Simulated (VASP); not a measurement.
**La2O3: exact exchange and RPA correlation**

Wanted: where the RPA puts the energy minimum of La2O3. The scan starts from a database cell, scaled to the smallest volume of the series. The cell has space group P-3m1, a computed entry that need not be the common form of this compound. Left out of this account: 4 further runs (empty bands, self-consistent run and share of exact exchange: the chain at volume ratio 1.06 didn't finish; RPA: ended at its time limit). The start is a computed cell from the Materials Project.

Calculated with VASP 6.6.1; LDA; plane waves and PAW (La_GW, O_GW), in the first sound run; inputs show where later runs differ.

Report form: the programs' logs are mostly left out.

**1. Set-up**

Symmetry: P-3m1, No. 164, trigonal system. The conventional cell has a = 3.823 Å, b = 3.823 Å, c = 5.944 Å, α = 90.00°, β = 90.00°, γ = 120.00°. La has 7 O at 2.30 to 2.65 Å nearest. Nearest to O lie 4 La at 2.30 to 2.38 Å. Nearest to O lie 6 La at 2.65 Å. Farther neighbours and most contacts between anions are not listed.

Structure file:

```cif
data_structure
_symmetry_space_group_name_H-M 'P 1'
_symmetry_Int_Tables_number 1
_cell_length_a 3.8230
_cell_length_b 3.8230
_cell_length_c 5.9444
_cell_angle_alpha 90.000
_cell_angle_beta 90.000
_cell_angle_gamma 120.000
_cell_volume 75.24
loop_
_atom_site_label
_atom_site_type_symbol
_atom_site_fract_x
_atom_site_fract_y
_atom_site_fract_z
_atom_site_occupancy
La1 La 0.66667 0.33333 0.75376 1
La2 La 0.33333 0.66667 0.24624 1
O3 O 0.66667 0.33333 0.35411 1
O4 O 0.33333 0.66667 0.64589 1
O5 O 0.00000 0.00000 0.00000 1
```

**2. Orbitals, volume ratio 0.92**

RPA gives no stress here, so the energy is scanned over volumes, at one cutoff and mesh. Volumes are given as ratios to a reference cell, and this first cell is that cell scaled to 0.92. Each point starts from LDA orbitals, tightly converged.

Input file INCAR:

```
SYSTEM = La2O3
PREC = Accurate
ENCUT = 560
EDIFF = 1E-08
NELM = 100
ISMEAR = 0
SIGMA = 0.05
LREAL = .FALSE.
ALGO = Normal
GGA = CA
NBANDS = 26
LASPH = .TRUE.
LORBIT = 11
LWAVE = .TRUE.
LCHARG = .FALSE.
KPAR = 4
```

Input file POSCAR:

```
La2O3
1.0
    3.8230306425      0.0000000000      0.0000000000
   -1.9115153212      3.3108416559      0.0000000000
    0.0000000000      0.0000000000      5.9444176999
La O
2 3
Direct
    0.6666666700      0.3333333300      0.7537643200
    0.3333333300      0.6666666700      0.2462356800
    0.6666666700      0.3333333300      0.3541093500
    0.3333333300      0.6666666700      0.6458906500
    0.0000000000      0.0000000000      0.0000000000
```

Input file KPOINTS:

```
Automatic mesh
0
Gamma
4 4 3
0 0 0
```

Potentials, in the order of the species: La_GW and O_GW (PBE family, release 64).

On the command line:

```console
$ mpirun -np 4 vasp_std
```

The job ended after 19 s (4 MPI ranks of AMD EPYC 7R43, shared host; peak memory 0.58 GiB; 73 s of CPU time).

The gap is read on the k-mesh alone, so it is an upper bound where the band edges lie off the mesh. The PAW data sets were made with PBE, though LDA sets exist; this is a small mismatch.

A gap read on the k-mesh alone can miss the band edges.

This step gave:

- free energy (TOTEN): -45.67 eV
- Fermi energy: 7.416 eV
- pressure: 6.124 GPa
- gap on the k-mesh: 3.872 eV
- least direct gap on the k-mesh: 4.186 eV

**3. Exact exchange, volume ratio 0.92**

This step: Hartree-Fock energy on LDA orbitals; plane waves and PAW (La_GW, O_GW) (VASP 6.6.1).

The Hartree-Fock energy is evaluated once on these orbitals (ALGO = Eigenval, NELM = 1), without letting them relax. It uses the mesh of the correlation step, and the total energy is their sum.

Input file INCAR:

```
SYSTEM = La2O3
PREC = Accurate
ENCUT = 560
ISMEAR = 0
SIGMA = 0.05
LREAL = .FALSE.
GGA = CA
NBANDS = 26
LASPH = .TRUE.
ALGO = Eigenval
NELM = 1
LHFCALC = .TRUE.
AEXX = 1
ALDAC = 0
AGGAC = 0
PRECFOCK = Normal
LWAVE = .FALSE.
LCHARG = .FALSE.
```

POSCAR is that of step 2.

KPOINTS is that of step 2.

The WAVECAR or CHGCAR of an earlier step is read.

On the command line:

```console
$ mpirun -np 4 vasp_std
```

It took 2.3 min on 4 MPI ranks; peak memory 0.5 GiB; 9.2 min of CPU time.

The k-mesh is coarse for unscreened exact exchange, which converges slowly with it.

This step gave:

* free energy (TOTEN): -74.0751 eV

The Hartree-Fock energy on these orbitals is -14.8150 eV an atom.

**4. Empty bands, volume ratio 0.92**

This step: LDA; plane waves and PAW (La_GW, O_GW) (VASP 6.6.1).

ALGO = Exact makes the empty bands from the converged ground state in one step. LOPTICS writes the k-derivatives of the orbitals (WAVEDER), which give the long-wavelength limit of the screening.

Input file INCAR:

```
SYSTEM = La2O3
PREC = Accurate
ENCUT = 560
ISMEAR = 0
SIGMA = 0.05
LREAL = .FALSE.
GGA = CA
NBANDS = 1200
LASPH = .TRUE.
ALGO = Exact
NELM = 1
LWAVE = .TRUE.
LCHARG = .FALSE.
LOPTICS = .TRUE.
NEDOS = 1000
CSHIFT = 0.1
```

POSCAR is that of step 3.

KPOINTS is that of step 3.

On the command line:

```console
$ mpirun -np 4 vasp_std
```

Elapsed: 96 s, on 4 MPI ranks; peak memory 1.9 GiB; 6.3 min of CPU time.

This step gave:

```yaml
gap_on_the_k_mesh: 3.873 eV
least_direct_gap_on_the_k_mesh: 4.187 eV
```

WAVECAR now holds 1200 bands for 40 electrons. Its independent-particle dielectric tensor has xx, yy, zz = 5.2, 5.2, 5.1 on this mesh, which isn't tested for convergence in mesh or bands and lacks local fields.

**5. RPA correlation, volume ratio 0.92**

This step: RPA correlation on LDA orbitals; plane waves and PAW (La_GW, O_GW) (VASP 6.6.1).

The RPA correlation energy follows from the response function on imaginary frequencies; VASP computes it for a row of response cutoffs and extrapolates.

Input file INCAR:

```
SYSTEM = La2O3
PREC = Accurate
ENCUT = 560
ISMEAR = 0
SIGMA = 0.05
LREAL = .FALSE.
GGA = CA
NBANDS = 1200
LASPH = .TRUE.
ALGO = ACFDT
ENCUTGW = 160
NOMEGA = 12
PRECFOCK = Fast
LWAVE = .FALSE.
LCHARG = .FALSE.
```

POSCAR is that of step 4.

KPOINTS is that of step 4.

On the command line:

```console
$ mpirun -np 4 vasp_std
```

Elapsed: 28 min, on 4 MPI ranks; peak memory 3 GiB; 1.7 h of CPU time.

This step gave:

```
RPA correlation energy : -61.2780 eV
```

Extrapolated by the program to an infinite response cutoff, the correlation energy is -12.256 eV an atom. With exact exchange the total is -27.0706 eV an atom.

**6. Comparison: r2SCAN, volume ratio 0.92**

This step: r2SCAN; plane waves and PAW (La_GW, O_GW) (VASP 6.6.1).

For comparison the same cell is computed with r2SCAN.

Input file INCAR:

```
SYSTEM = La2O3
PREC = Accurate
ENCUT = 560
EDIFF = 1E-06
NELM = 100
ISMEAR = 0
SIGMA = 0.05
LREAL = .FALSE.
ALGO = Normal
METAGGA = R2SCAN
LASPH = .TRUE.
NBANDS = 26
LWAVE = .FALSE.
LCHARG = .FALSE.
KPAR = 4
```

POSCAR is that of step 5.

KPOINTS is that of step 5.

On the command line:

```console
$ mpirun -np 4 vasp_std
```

Run time: 2.3 min. Hardware: 4 MPI ranks; peak memory 0.73 GiB; 8.6 min of CPU time.

The PAW data sets were made with PBE, which is usual practice but a small mismatch for other functionals.

This step gave:

| Quantity | Value |
| --- | --- |
| free energy (TOTEN) | -95.3234 eV |
| Fermi energy | 7.493 eV |
| pressure | 14.12 GPa |
| gap on the k-mesh | 4.443 eV |
| least direct gap on the k-mesh | 4.739 eV |

Its energy is -19.0647 eV an atom, on a zero of its own.

**7. Orbitals for comparison: HSE06, volume ratio 0.92**

This step: LDA; plane waves and PAW (La_GW, O_GW) (VASP 6.6.1).

A hybrid converges faster from good orbitals, so a cheap LDA run writes WAVECAR first.

Input file INCAR:

```
SYSTEM = La2O3
PREC = Accurate
ENCUT = 560
EDIFF = 1E-05
NELM = 100
ISMEAR = 0
SIGMA = 0.05
LREAL = .FALSE.
ALGO = Normal
GGA = CA
NBANDS = 26
LASPH = .TRUE.
LORBIT = 11
LWAVE = .TRUE.
LCHARG = .FALSE.
KPAR = 4
```

POSCAR is that of step 6.

KPOINTS is that of step 6.

On the command line:

```console
$ mpirun -np 4 vasp_std
```

Elapsed: 25 s, on 4 MPI ranks; peak memory 0.58 GiB; 91 s of CPU time.

This step gave:

| Property | Result |
| --- | --- |
| free energy (TOTEN) | -45.67 eV |
| Fermi energy | 7.449 eV |
| pressure | 6.107 GPa |
| gap on the k-mesh | 3.872 eV |
| least direct gap on the k-mesh | 4.186 eV |

The run ends at a pressure of 6.11 GPa, with forces up to 0.54 eV/Å.

**8. Comparison: HSE06, volume ratio 0.92**

This step: HSE06; plane waves and PAW (La_GW, O_GW) (VASP 6.6.1).

For comparison the same cell is computed with HSE06.

Input file INCAR:

```
SYSTEM = La2O3
PREC = Accurate
ENCUT = 560
EDIFF = 1E-06
NELM = 100
ISMEAR = 0
SIGMA = 0.05
LREAL = .FALSE.
ALGO = Normal
LHFCALC = .TRUE.
AEXX = 0.25
GGA = PE
HFSCREEN = 0.2
LASPH = .TRUE.
NBANDS = 26
PRECFOCK = Fast
LWAVE = .FALSE.
LCHARG = .FALSE.
KPAR = 4
```

POSCAR is that of step 7.

KPOINTS is that of step 7.

The run starts from files that an earlier step left in the folder.

On the command line:

```console
$ mpirun -np 4 vasp_std
```

The job ended after 8.9 min (4 MPI ranks; peak memory 1.1 GiB; 34 min of CPU time).

The k-mesh is coarse for exact exchange; levels may shift by about 0.1 eV on a finer one.

This step gave:

```yaml
free_energy_toten: -49.24 eV
fermi_energy: 6.844 eV
gap_on_the_k_mesh: 5.569 eV
least_direct_gap_on_the_k_mesh: 5.889 eV
```

Its energy is -9.8481 eV an atom, on a zero of its own.

**9. Orbitals, volume ratio 0.96**

This step: LDA; plane waves and PAW (La_GW, O_GW) (VASP 6.6.1).

The same chain follows at a volume ratio of 0.96.

Input file INCAR:

```
SYSTEM = La2O3
PREC = Accurate
ENCUT = 560
EDIFF = 1E-08
NELM = 100
ISMEAR = 0
SIGMA = 0.05
LREAL = .FALSE.
ALGO = Normal
GGA = CA
NBANDS = 26
LASPH = .TRUE.
LORBIT = 11
LWAVE = .TRUE.
LCHARG = .FALSE.
KPAR = 4
```

POSCAR, as its differences from that of step 8:

```diff
@@ -2,5 +2,5 @@
 1.0
-    3.8230306425      0.0000000000      0.0000000000
-   -1.9115153212      3.3108416559      0.0000000000
-    0.0000000000      0.0000000000      5.9444176999
+    3.8776527457      0.0000000000      0.0000000000
+   -1.9388263728      3.3581457848      0.0000000000
+    0.0000000000      0.0000000000      6.0293494275
 La O
```

KPOINTS is that of step 8.

On the command line:

```console
$ mpirun -np 4 vasp_std
```

It took 21 s on 4 MPI ranks; peak memory 0.61 GiB; 81 s of CPU time.

The run ends at a pressure of -0.80 GPa, with forces up to 0.16 eV/Å.

**10. Exact exchange, volume ratio 0.96**

This step: Hartree-Fock energy on LDA orbitals; plane waves and PAW (La_GW, O_GW) (VASP 6.6.1).

Exact exchange at this point.

Input file INCAR:

```
SYSTEM = La2O3
PREC = Accurate
ENCUT = 560
ISMEAR = 0
SIGMA = 0.05
LREAL = .FALSE.
GGA = CA
NBANDS = 26
LASPH = .TRUE.
ALGO = Eigenval
NELM = 1
LHFCALC = .TRUE.
AEXX = 1
ALDAC = 0
AGGAC = 0
PRECFOCK = Normal
LWAVE = .FALSE.
LCHARG = .FALSE.
```

POSCAR is that of step 9.

KPOINTS is that of step 9.

The WAVECAR or CHGCAR of an earlier step is read.

On the command line:

```console
$ mpirun -np 4 vasp_std
```

Wall time 2 min (4 MPI ranks); peak memory 0.51 GiB.

The Hartree-Fock energy on these orbitals is -14.8844 eV an atom.

**11. Empty bands, volume ratio 0.96**

This step: LDA; plane waves and PAW (La_GW, O_GW) (VASP 6.6.1).

The empty bands are made again, for the run that follows.

Input file INCAR:

```
SYSTEM = La2O3
PREC = Accurate
ENCUT = 560
ISMEAR = 0
SIGMA = 0.05
LREAL = .FALSE.
GGA = CA
NBANDS = 1248
LASPH = .TRUE.
ALGO = Exact
NELM = 1
LWAVE = .TRUE.
LCHARG = .FALSE.
LOPTICS = .TRUE.
NEDOS = 1000
CSHIFT = 0.1
```

POSCAR is that of step 10.

KPOINTS is that of step 10.

On the command line:

```console
$ mpirun -np 4 vasp_std
```

Elapsed: 98 s, on 4 MPI ranks; peak memory 1.9 GiB.

WAVECAR now holds 1248 bands for 40 electrons.

**12. RPA correlation, volume ratio 0.96**

This step: RPA correlation on LDA orbitals; plane waves and PAW (La_GW, O_GW) (VASP 6.6.1).

RPA correlation at this point.

Input file INCAR:

```
SYSTEM = La2O3
PREC = Accurate
ENCUT = 560
ISMEAR = 0
SIGMA = 0.05
LREAL = .FALSE.
GGA = CA
NBANDS = 1248
LASPH = .TRUE.
ALGO = ACFDT
ENCUTGW = 160
NOMEGA = 12
PRECFOCK = Fast
LWAVE = .FALSE.
LCHARG = .FALSE.
```

POSCAR is that of step 11.

KPOINTS is that of step 11.

On the command line:

```console
$ mpirun -np 4 vasp_std
```

Elapsed: 35 min, on 4 MPI ranks; peak memory 3.3 GiB; 2.3 h of CPU time.

Extrapolated by the program to an infinite response cutoff, the correlation energy is -12.233 eV an atom, +22 meV against the point before. With exact exchange the total is -27.1178 eV an atom.

**13. Comparison: r2SCAN, volume ratio 0.96**

This step: r2SCAN; plane waves and PAW (La_GW, O_GW) (VASP 6.6.1).

The comparison at this point.

Input file INCAR:

```
SYSTEM = La2O3
PREC = Accurate
ENCUT = 560
EDIFF = 1E-06
NELM = 100
ISMEAR = 0
SIGMA = 0.05
LREAL = .FALSE.
ALGO = Normal
METAGGA = R2SCAN
LASPH = .TRUE.
NBANDS = 26
LWAVE = .FALSE.
LCHARG = .FALSE.
KPAR = 4
```

POSCAR is that of step 12.

KPOINTS is that of step 12.

On the command line:

```console
$ mpirun -np 4 vasp_std
```

The job ended after 2.1 min (4 MPI ranks; peak memory 0.75 GiB).

Its energy is -19.1068 eV an atom, on a zero of its own.

**14. Orbitals for comparison: HSE06, volume ratio 0.96**

This step: LDA; plane waves and PAW (La_GW, O_GW) (VASP 6.6.1).

Starting orbitals, as before.

Input file INCAR:

```
SYSTEM = La2O3
PREC = Accurate
ENCUT = 560
EDIFF = 1E-05
NELM = 100
ISMEAR = 0
SIGMA = 0.05
LREAL = .FALSE.
ALGO = Normal
GGA = CA
NBANDS = 26
LASPH = .TRUE.
LORBIT = 11
LWAVE = .TRUE.
LCHARG = .FALSE.
KPAR = 4
```

POSCAR is that of step 13.

KPOINTS is that of step 13.

On the command line:

```console
$ mpirun -np 4 vasp_std
```

The job ended after 21 s (4 MPI ranks; peak memory 0.59 GiB; 79 s of CPU time).

The run ends at a pressure of -0.87 GPa, with forces up to 0.16 eV/Å.

**15. Comparison: HSE06, volume ratio 0.96**

This step: HSE06; plane waves and PAW (La_GW, O_GW) (VASP 6.6.1).

Input file INCAR:

```
SYSTEM = La2O3
PREC = Accurate
ENCUT = 560
EDIFF = 1E-06
NELM = 100
ISMEAR = 0
SIGMA = 0.05
LREAL = .FALSE.
ALGO = Normal
LHFCALC = .TRUE.
AEXX = 0.25
GGA = PE
HFSCREEN = 0.2
LASPH = .TRUE.
NBANDS = 26
PRECFOCK = Fast
LWAVE = .FALSE.
LCHARG = .FALSE.
KPAR = 4
```

POSCAR is that of step 14.

KPOINTS is that of step 14.

The run starts from files that an earlier step left in the folder.

On the command line:

```console
$ mpirun -np 4 vasp_std
```

Wall time 6.5 min (4 MPI ranks); peak memory 1.1 GiB.

Its energy is -9.8838 eV an atom, on a zero of its own.

**16. Orbitals, volume ratio 0.99**

This step: LDA; plane waves and PAW (La_GW, O_GW) (VASP 6.6.1).

The same chain follows at a volume ratio of 0.99.

Input file INCAR:

```
SYSTEM = La2O3
PREC = Accurate
ENCUT = 560
EDIFF = 1E-08
NELM = 100
ISMEAR = 0
SIGMA = 0.05
LREAL = .FALSE.
ALGO = Normal
GGA = CA
NBANDS = 26
LASPH = .TRUE.
LORBIT = 11
LWAVE = .TRUE.
LCHARG = .FALSE.
KPAR = 4
```

POSCAR, as its differences from that of step 15:

```diff
@@ -2,5 +2,5 @@
 1.0
-    3.8776527457      0.0000000000      0.0000000000
-   -1.9388263728      3.3581457848      0.0000000000
-    0.0000000000      0.0000000000      6.0293494275
+    3.9176313655      0.0000000000      0.0000000000
+   -1.9588156827      3.3927682852      0.0000000000
+    0.0000000000      0.0000000000      6.0915120512
 La O
```

KPOINTS is that of step 15.

On the command line:

```console
$ mpirun -np 4 vasp_std
```

Run time: 26 s. Hardware: 4 MPI ranks; peak memory 0.56 GiB; 99 s of CPU time.

The run ends at a pressure of -5.07 GPa, with forces up to 0.088 eV/Å.

**17. Exact exchange, volume ratio 0.99**

This step: Hartree-Fock energy on LDA orbitals; plane waves and PAW (La_GW, O_GW) (VASP 6.6.1).

Input file INCAR:

```
SYSTEM = La2O3
PREC = Accurate
ENCUT = 560
ISMEAR = 0
SIGMA = 0.05
LREAL = .FALSE.
GGA = CA
NBANDS = 26
LASPH = .TRUE.
ALGO = Eigenval
NELM = 1
LHFCALC = .TRUE.
AEXX = 1
ALDAC = 0
AGGAC = 0
PRECFOCK = Normal
LWAVE = .FALSE.
LCHARG = .FALSE.
```

POSCAR is that of step 16.

KPOINTS is that of step 16.

The run starts from files that an earlier step left in the folder.

On the command line:

```console
$ mpirun -np 4 vasp_std
```

Elapsed: 2.6 min, on 4 MPI ranks; peak memory 0.49 GiB; 10 min of CPU time.

The Hartree-Fock energy on these orbitals is -14.9140 eV an atom.

**18. Empty bands, volume ratio 0.99**

This step: LDA; plane waves and PAW (La_GW, O_GW) (VASP 6.6.1).

Input file INCAR:

```
SYSTEM = La2O3
PREC = Accurate
ENCUT = 560
ISMEAR = 0
SIGMA = 0.05
LREAL = .FALSE.
GGA = CA
NBANDS = 1288
LASPH = .TRUE.
ALGO = Exact
NELM = 1
LWAVE = .TRUE.
LCHARG = .FALSE.
LOPTICS = .TRUE.
NEDOS = 1000
CSHIFT = 0.1
```

POSCAR is that of step 17.

KPOINTS is that of step 17.

On the command line:

```console
$ mpirun -np 4 vasp_std
```

The job ended after 1.9 min (4 MPI ranks; peak memory 2 GiB).

WAVECAR now holds 1288 bands for 40 electrons.

**19. RPA correlation, volume ratio 0.99**

This step: RPA correlation on LDA orbitals; plane waves and PAW (La_GW, O_GW) (VASP 6.6.1).

Input file INCAR:

```
SYSTEM = La2O3
PREC = Accurate
ENCUT = 560
ISMEAR = 0
SIGMA = 0.05
LREAL = .FALSE.
GGA = CA
NBANDS = 1288
LASPH = .TRUE.
ALGO = ACFDT
ENCUTGW = 160
NOMEGA = 12
PRECFOCK = Fast
LWAVE = .FALSE.
LCHARG = .FALSE.
```

POSCAR is that of step 18.

KPOINTS is that of step 18.

On the command line:

```console
$ mpirun -np 4 vasp_std
```

It took 30 min on 4 MPI ranks; peak memory 3.4 GiB; 2 h of CPU time.

Extrapolated by the program to an infinite response cutoff, the correlation energy is -12.220 eV an atom, +13 meV against the point before. With exact exchange the total is -27.1341 eV an atom.

**20. Comparison: r2SCAN, volume ratio 0.99**

This step: r2SCAN; plane waves and PAW (La_GW, O_GW) (VASP 6.6.1).

Input file INCAR:

```
SYSTEM = La2O3
PREC = Accurate
ENCUT = 560
EDIFF = 1E-06
NELM = 100
ISMEAR = 0
SIGMA = 0.05
LREAL = .FALSE.
ALGO = Normal
METAGGA = R2SCAN
LASPH = .TRUE.
NBANDS = 26
LWAVE = .FALSE.
LCHARG = .FALSE.
KPAR = 4
```

POSCAR is that of step 19.

KPOINTS is that of step 19.

On the command line:

```console
$ mpirun -np 4 vasp_std
```

Run time: 2.3 min. Hardware: 4 MPI ranks; peak memory 0.83 GiB.

Its energy is -19.1194 eV an atom, on a zero of its own.

**21. Orbitals for comparison: HSE06, volume ratio 0.99**

This step: LDA; plane waves and PAW (La_GW, O_GW) (VASP 6.6.1).

Input file INCAR:

```
SYSTEM = La2O3
PREC = Accurate
ENCUT = 560
EDIFF = 1E-05
NELM = 100
ISMEAR = 0
SIGMA = 0.05
LREAL = .FALSE.
ALGO = Normal
GGA = CA
NBANDS = 26
LASPH = .TRUE.
LORBIT = 11
LWAVE = .TRUE.
LCHARG = .FALSE.
KPAR = 4
```

POSCAR is that of step 20.

KPOINTS is that of step 20.

On the command line:

```console
$ mpirun -np 4 vasp_std
```

It took 16 s on 4 MPI ranks; peak memory 0.57 GiB.

The run ends at a pressure of -5.03 GPa, with forces up to 0.091 eV/Å.

**22. Comparison: HSE06, volume ratio 0.99**

This step: HSE06; plane waves and PAW (La_GW, O_GW) (VASP 6.6.1).

Input file INCAR:

```
SYSTEM = La2O3
PREC = Accurate
ENCUT = 560
EDIFF = 1E-06
NELM = 100
ISMEAR = 0
SIGMA = 0.05
LREAL = .FALSE.
ALGO = Normal
LHFCALC = .TRUE.
AEXX = 0.25
GGA = PE
HFSCREEN = 0.2
LASPH = .TRUE.
NBANDS = 26
PRECFOCK = Fast
LWAVE = .FALSE.
LCHARG = .FALSE.
KPAR = 4
```

POSCAR is that of step 21.

KPOINTS is that of step 21.

The run starts from files that an earlier step left in the folder.

On the command line:

```console
$ mpirun -np 4 vasp_std
```

Run time: 6.7 min. Hardware: 4 MPI ranks; peak memory 1.1 GiB; 26 min of CPU time.

Its energy is -9.8915 eV an atom, on a zero of its own.

**23. Orbitals, volume ratio 1.02**

This step: LDA; plane waves and PAW (La_GW, O_GW) (VASP 6.6.1).

The same chain follows at a volume ratio of 1.02.

Input file INCAR:

```
SYSTEM = La2O3
PREC = Accurate
ENCUT = 560
EDIFF = 1E-08
NELM = 100
ISMEAR = 0
SIGMA = 0.05
LREAL = .FALSE.
ALGO = Normal
GGA = CA
NBANDS = 26
LASPH = .TRUE.
LORBIT = 11
LWAVE = .TRUE.
LCHARG = .FALSE.
KPAR = 4
```

POSCAR, as its differences from that of step 22:

```diff
@@ -2,5 +2,5 @@
 1.0
-    3.9176313655      0.0000000000      0.0000000000
-   -1.9588156827      3.3927682852      0.0000000000
-    0.0000000000      0.0000000000      6.0915120512
+    3.9568102782      0.0000000000      0.0000000000
+   -1.9784051391      3.4266982189      0.0000000000
+    0.0000000000      0.0000000000      6.1524312130
 La O
```

KPOINTS is that of step 22.

On the command line:

```console
$ mpirun -np 4 vasp_std
```

Run time: 21 s. Hardware: 4 MPI ranks; peak memory 0.63 GiB.

The run ends at a pressure of -8.69 GPa, with forces up to 0.31 eV/Å.

**24. Exact exchange, volume ratio 1.02**

This step: Hartree-Fock energy on LDA orbitals; plane waves and PAW (La_GW, O_GW) (VASP 6.6.1).

Input file INCAR:

```
SYSTEM = La2O3
PREC = Accurate
ENCUT = 560
ISMEAR = 0
SIGMA = 0.05
LREAL = .FALSE.
GGA = CA
NBANDS = 26
LASPH = .TRUE.
ALGO = Eigenval
NELM = 1
LHFCALC = .TRUE.
AEXX = 1
ALDAC = 0
AGGAC = 0
PRECFOCK = Normal
LWAVE = .FALSE.
LCHARG = .FALSE.
```

POSCAR is that of step 23.

KPOINTS is that of step 23.

The run starts from files that an earlier step left in the folder.

On the command line:

```console
$ mpirun -np 4 vasp_std
```

It took 2.2 min on 4 MPI ranks; peak memory 0.53 GiB.

The Hartree-Fock energy on these orbitals is -14.9272 eV an atom.

[end of part 1 of 2]

[Lines on the potential files, build, host, timing and source positions are cut from VASP's logs without a mark.]

[Logs are printed without paths, hosts, clocks, repeated set-up lines and the standing remarks that a program may print on its own settings, such as how far it seeks lower states.]

[Hosts, paths, dates, database ids (printed as entryN), source tags and the programs' standing remarks are cut or masked in the printed files.]

[Pressures printed for these runs are not shown converged in the cutoff: they can be off by several GPa and have the wrong sign.]
